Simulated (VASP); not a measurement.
```yaml
crystal:
  lattice:
    - [6.20833, 0.00000, 0.00000]
    - [0.00000, 3.78770, 0.00000]
    - [0.00000, 0.00000, 24.71388]
  atoms:
    - { symbol: Zn, position: [0.04539, 0.00000, 0.63299] }
    - { symbol: Zn, position: [0.48199, 0.50000, 0.61480] }
    - { symbol: Zn, position: [0.98822, 0.50000, 0.51957] }
    - { symbol: Zn, position: [0.48822, 0.00000, 0.48043] }
    - { symbol: Zn, position: [0.98199, 0.00000, 0.38520] }
    - { symbol: Zn, position: [0.54539, 0.50000, 0.36701] }
    - { symbol: S, position: [0.38142, 0.00000, 0.66079] }
    - { symbol: S, position: [0.86419, 0.50000, 0.60968] }
    - { symbol: S, position: [0.36379, 0.50000, 0.52373] }
    - { symbol: S, position: [0.86379, 0.00000, 0.47627] }
    - { symbol: S, position: [0.36419, 0.00000, 0.39032] }
    - { symbol: S, position: [0.88142, 0.50000, 0.33921] }
```

The numbers are results of PBEsol GGA, VASP's PBE PAW potentials (set 64) (plane waves; VASP 6.6.1), not measurements. Numerical set-up: PREC = Normal, 400 eV cut-off, 4×5×1 Γ-centred mesh, Gaussian smearing of 0.050 eV, potentials Zn S.

Task: Predict the energy per atom (σ→0), band gap (on the k-mesh) with the smallest direct gap where there is one.

Result: 
```
Item                                          Value
-----------------------------------  --------------
band gap (on the k-mesh)                    2.29 eV
smallest direct gap (on the k-mesh)         2.29 eV
energy per atom (σ→0)                -3.674 eV/atom
```

Only differences to runs with the same potentials and settings are physical.

The cell is a thin slab with vacuum, built from ZnS (wurtzite, the high-temperature form): (100) face.
